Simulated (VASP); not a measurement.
All values below come from PBE GGA + U (Dudarev), VASP's PBE PAW potentials (set 64) (plane waves; VASP).

Input for VASP

**KPOINTS**
```
Automatic mesh
0
Gamma
7 7 7
0 0 0
```

### POSCAR
```
Cu3Au
3.8250
  1.0000000000   0.0000000000   0.0000000000
  0.0000000000   1.0000000000   0.0000000000
  0.0000000000   0.0000000000   1.0000000000
Cu Au
3 1
Cart
  0.0000000000   0.5000000000   0.5000000000
  0.5000000000   0.0000000000   0.5000000000
  0.5000000000   0.5000000000   0.0000000000
  0.0000000000   0.0000000000   0.0000000000
```

### INCAR
```
SYSTEM = Cu3Au
PREC = Accurate
ENCUT = 400
EDIFF = 1E-6
NELM = 100
ALGO = Normal
LREAL = .FALSE.
LASPH = .TRUE.
ISMEAR = 1
SIGMA = 0.1
GGA = PE
LMAXMIX = 6
LWAVE = .FALSE.
LCHARG = .FALSE.
ISIF = 2
LDAU = .TRUE.
LDAUTYPE = 2
LDAUL = 2 -1
LDAUU = 1.0 0
LDAUJ = 0 0
LDAUPRINT = 1
LORBIT = 10
```

POTCAR, in this order: Cu Au (PBE.64 set). Program: vasp_std.

The run wrote:

**OSZICAR**
```
       N       E                     dE             d eps       ncg     rms          rms(c)
DAV:   1     0.328533276538E+03    0.32853E+03   -0.17447E+04  1072   0.224E+03
DAV:   2     0.161094005218E+02   -0.31242E+03   -0.30434E+03  1044   0.405E+02
DAV:   3    -0.147007074976E+02   -0.30810E+02   -0.29262E+02  1220   0.164E+02
DAV:   4    -0.156732840139E+02   -0.97258E+00   -0.96448E+00  1318   0.326E+01
DAV:   5    -0.156893566485E+02   -0.16073E-01   -0.16045E-01  1426   0.323E+00    0.132E+01
DAV:   6    -0.143033574361E+02    0.13860E+01   -0.21038E+01  1192   0.100E+02    0.647E+00
DAV:   7    -0.135388699584E+02    0.76449E+00   -0.51812E+00  1256   0.730E+01    0.429E+00
DAV:   8    -0.135180099264E+02    0.20860E-01   -0.32257E-01  1534   0.860E+00    0.282E+00
DAV:   9    -0.135199702516E+02   -0.19603E-02   -0.20772E-01  1598   0.111E+01    0.174E+00
DAV:  10    -0.134980590692E+02    0.21911E-01   -0.10905E-01  1672   0.893E+00    0.182E-01
DAV:  11    -0.134987541753E+02   -0.69511E-03   -0.10172E-02  1546   0.134E+00    0.147E-01
DAV:  12    -0.134986798153E+02    0.74360E-04   -0.23824E-04  1290   0.174E-01    0.740E-02
DAV:  13    -0.134986443227E+02    0.35493E-04   -0.15062E-04  1584   0.139E-01    0.521E-03
DAV:  14    -0.134986456118E+02   -0.12891E-05   -0.20430E-05  1128   0.543E-02    0.553E-03
DAV:  15    -0.134986455712E+02    0.40548E-07   -0.17989E-07   574   0.974E-03
   1 F= -.13498646E+02 E0= -.13497956E+02  d E =-.206864E-02
```

### OUTCAR
```
------------------------ aborting loop because EDIFF is reached ----------------------------------------
  FORCE on cell =-STRESS in cart. coord.  units (eV):
  Direction    XX          YY          ZZ          XY          YZ          ZX
  --------------------------------------------------------------------------------------
  Total       -1.7507405     -1.7507405     -1.7507405      0.0000000     -0.0000000     -0.0000000
  in kB      -50.1231129    -50.1231129    -50.1231129      0.0000000     -0.0000000     -0.0000000
  external PRESSURE =     -50.1231129 kB  Pullay stress =       0.0000000 kB
  volume of cell :       55.96
      direct lattice vectors                 reciprocal lattice vectors
     3.825000000  0.000000000  0.000000000     0.261437908  0.000000000  0.000000000
     0.000000000  3.825000000  0.000000000     0.000000000  0.261437908  0.000000000
     0.000000000  0.000000000  3.825000000     0.000000000  0.000000000  0.261437908
  FREE ENERGIE OF THE ION-ELECTRON SYSTEM (eV)
  ---------------------------------------------------
  free  energy   TOTEN  =       -13.4986455712 eV

  energy  without entropy=      -13.4965769264  energy(sigma->0) =      -13.49795602

 total charge

# of ion       s       p       d       tot
------------------------------------------
    1        0.387   0.303   9.230   9.919
    2        0.387   0.303   9.230   9.919
    3        0.387   0.303   9.230   9.919
    4        0.635   0.416   8.663   9.713
--------------------------------------------------
tot          1.796   1.323  36.351  39.471
```
(Selected blocks of OUTCAR.)

The compound is Cu3Au in the L1_2 structure. The cell was not relaxed at this level. The run is one of a series of settings (LDAU = .TRUE., LDAUJ = 0 0, LDAUL = 2 -1, LDAUTYPE = 2, LDAUU = 1.0 0 against the base run), some of them coarse on purpose.
